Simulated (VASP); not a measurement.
Calculation: PBE GGA, VASP's PBE PAW potentials (set 64) (plane waves; VASP 6.6.1).

Input for VASP

**INCAR**
```
SYSTEM = K(100) slab
PREC = Normal
ENCUT = 400
EDIFF = 1E-5
NELM = 100
ALGO = Normal
LREAL = .FALSE.
LASPH = .TRUE.
ISMEAR = 1
SIGMA = 0.1
GGA = PE
LWAVE = .TRUE.
LCHARG = .FALSE.
NELMIN = 4
LDIPOL = .TRUE.
IDIPOL = 3
DIPOL = 0.5 0.5 0.5
IBRION = 2
ISIF = 2
NSW = 50
EDIFFG = -0.03
```

POSCAR:
```
K(100) slab
1.0
  5.2800000000   0.0000000000   0.0000000000
  0.0000000000   5.2800000000   0.0000000000
  0.0000000000   0.0000000000  30.8400000000
K
6
direct
  0.5000000000   0.0000000000   0.2859920000
  0.0000000000   0.5000000000   0.3715950000
  0.5000000000   0.0000000000   0.4571980000
  0.0000000000   0.5000000000   0.5428020000
  0.5000000000   0.0000000000   0.6284050000
  0.0000000000   0.5000000000   0.7140080000
```

**KPOINTS**
```
Automatic mesh
0
Gamma
5 5 1
```

POTCAR, in this order: K_sv (PBE.64 set). Program: vasp_std.

What VASP printed:

File OSZICAR:
```
       N       E                     dE             d eps       ncg     rms          rms(c)
DAV:   1     0.323257140063E+03    0.32326E+03   -0.20275E+04   528   0.998E+02
DAV:   2     0.278309998443E+02   -0.29543E+03   -0.29350E+03   472   0.290E+02
DAV:   3    -0.440938101724E+01   -0.32240E+02   -0.32131E+02   576   0.645E+01
DAV:   4    -0.592827376643E+01   -0.15189E+01   -0.15162E+01   536   0.187E+01
DAV:   5    -0.604682529546E+01   -0.11855E+00   -0.11855E+00   640   0.353E+00    0.528E+00
DAV:   6    -0.586516424331E+01    0.18166E+00   -0.19498E+00   456   0.296E+00    0.271E+00
DAV:   7    -0.584241381033E+01    0.22750E-01   -0.28880E-01   440   0.128E+00    0.135E+00
DAV:   8    -0.583209886619E+01    0.10315E-01   -0.72662E-02   464   0.518E-01    0.286E-01
DAV:   9    -0.583294820663E+01   -0.84934E-03   -0.39824E-03   488   0.284E-01    0.119E-01
DAV:  10    -0.583334435789E+01   -0.39615E-03   -0.12952E-03   480   0.124E-01    0.494E-02
DAV:  11    -0.583378532296E+01   -0.44097E-03   -0.76966E-04   432   0.965E-02    0.260E-02
DAV:  12    -0.583410232918E+01   -0.31701E-03   -0.31516E-04   360   0.355E-02    0.185E-02
DAV:  13    -0.583431272377E+01   -0.21039E-03   -0.26163E-04   360   0.385E-02    0.104E-02
DAV:  14    -0.583437595506E+01   -0.63231E-04   -0.47559E-05   320   0.173E-02    0.746E-03
DAV:  15    -0.583441007318E+01   -0.34118E-04   -0.11644E-05   256   0.854E-03    0.280E-03
DAV:  16    -0.583442178275E+01   -0.11710E-04   -0.47561E-06   256   0.665E-03    0.184E-03
DAV:  17    -0.583443677219E+01   -0.14989E-04   -0.56956E-06   240   0.435E-03    0.169E-03
DAV:  18    -0.583444452454E+01   -0.77524E-05   -0.29670E-06   264   0.280E-03
   1 F= -.58344445E+01 E0= -.58304282E+01  d E =-.583444E+01
       N       E                     dE             d eps       ncg     rms          rms(c)
DAV:   1    -0.583460684997E+01   -0.17008E-03   -0.27571E-02   392   0.786E-01    0.247E-02
DAV:   2    -0.583466273416E+01   -0.55884E-04   -0.58165E-04   392   0.144E-01    0.107E-02
DAV:   3    -0.583466602354E+01   -0.32894E-05   -0.36140E-05   408   0.214E-02    0.762E-03
DAV:   4    -0.583466688124E+01   -0.85770E-06   -0.18077E-06   200   0.739E-03
   2 F= -.58346669E+01 E0= -.58306640E+01  d E =-.222357E-03
       N       E                     dE             d eps       ncg     rms          rms(c)
DAV:   1    -0.583477708736E+01   -0.11106E-03   -0.24724E-01   384   0.235E+00    0.729E-02
DAV:   2    -0.583525814543E+01   -0.48106E-03   -0.52024E-03   400   0.431E-01    0.327E-02
DAV:   3    -0.583527937245E+01   -0.21227E-04   -0.34276E-04   576   0.635E-02    0.237E-02
DAV:   4    -0.583527842117E+01    0.95128E-06   -0.33154E-06   240   0.126E-02
   3 F= -.58352784E+01 E0= -.58313137E+01  d E =-.833897E-03
       N       E                     dE             d eps       ncg     rms          rms(c)
DAV:   1    -0.583442000612E+01    0.85937E-03   -0.98692E-01   384   0.470E+00    0.146E-01
DAV:   2    -0.583632497142E+01   -0.19050E-02   -0.20664E-02   400   0.860E-01    0.651E-02
DAV:   3    -0.583640601351E+01   -0.81042E-04   -0.13372E-03   584   0.123E-01    0.466E-02
DAV:   4    -0.583640203282E+01    0.39807E-05   -0.12148E-05   304   0.237E-02
   4 F= -.58364020E+01 E0= -.58325107E+01  d E =-.195751E-02
       N       E                     dE             d eps       ncg     rms          rms(c)
DAV:   1    -0.583034776372E+01    0.60582E-02   -0.39500E+00   384   0.940E+00    0.292E-01
DAV:   2    -0.583795567659E+01   -0.76079E-02   -0.82494E-02   400   0.172E+00    0.130E-01
DAV:   3    -0.583827741973E+01   -0.32174E-03   -0.52948E-03   592   0.245E-01    0.930E-02
DAV:   4    -0.583826581347E+01    0.11606E-04   -0.51599E-05   416   0.472E-02    0.657E-02
DAV:   5    -0.583824323161E+01    0.22582E-04   -0.15071E-04   408   0.809E-02    0.171E-02
DAV:   6    -0.583824764009E+01   -0.44085E-05   -0.22962E-05   328   0.215E-02
   5 F= -.58382476E+01 E0= -.58344792E+01  d E =-.380312E-02
```

### OUTCAR
```
------------------------ aborting loop because EDIFF is reached ----------------------------------------
  FORCE on cell =-STRESS in cart. coord.  units (eV):
  Direction    XX          YY          ZZ          XY          YZ          ZX
  --------------------------------------------------------------------------------------
  Total       -0.7214041     -0.7214041      0.3287048      0.0000000      0.0000000      0.0000000
  in kB       -1.3443334     -1.3443334      0.6125399      0.0000000      0.0000000      0.0000000
  external PRESSURE =      -0.6920423 kB  Pullay stress =       0.0000000 kB
  volume of cell :      859.77
      direct lattice vectors                 reciprocal lattice vectors
     5.280000000  0.000000000  0.000000000     0.189393939  0.000000000  0.000000000
     0.000000000  5.280000000  0.000000000     0.000000000  0.189393939  0.000000000
     0.000000000  0.000000000 30.840000000     0.000000000  0.000000000  0.032425422
 POSITION                                       TOTAL-FORCE (eV/Angst)
 -----------------------------------------------------------------------------------
      2.64000      0.00000      8.77727         0.000000      0.000000     -0.026176
      0.00000      2.64000     11.47045         0.000000     -0.000000     -0.000382
      2.64000      0.00000     14.12307         0.000000     -0.000000      0.008900
      0.00000      2.64000     16.71693         0.000000      0.000000     -0.008900
      2.64000      0.00000     19.36955         0.000000     -0.000000      0.000382
      0.00000      2.64000     22.06273         0.000000     -0.000000      0.026176
 -----------------------------------------------------------------------------------
    total drift:                                0.000000      0.000000     -0.000000
  FREE ENERGIE OF THE ION-ELECTRON SYSTEM (eV)
  ---------------------------------------------------
  free  energy   TOTEN  =        -5.8382476401 eV

  energy  without entropy=       -5.8269423227  energy(sigma->0) =       -5.83447920

 reached required accuracy - stopping structural energy minimisation
```
(Selected blocks of OUTCAR.)

CONTCAR:
```
K(100) slab
   1.00000000000000
     5.2800000000000002    0.0000000000000000    0.0000000000000000
     0.0000000000000000    5.2800000000000002    0.0000000000000000
     0.0000000000000000    0.0000000000000000   30.8399999999999999
  K
     6
Direct
     0.5000000000000000    0.0000000000000000    0.2846067176962357
     0.0000000000000000    0.5000000000000000    0.3719341456640923
     0.5000000000000000    0.0000000000000000    0.4579465290393568
     0.0000000000000000    0.5000000000000000    0.5420534709606432
     0.5000000000000000    0.0000000000000000    0.6280658543359077
     0.0000000000000000    0.5000000000000000    0.7153932823037642
```

The cell is a thin slab with vacuum, built from K (bcc): (100) face.
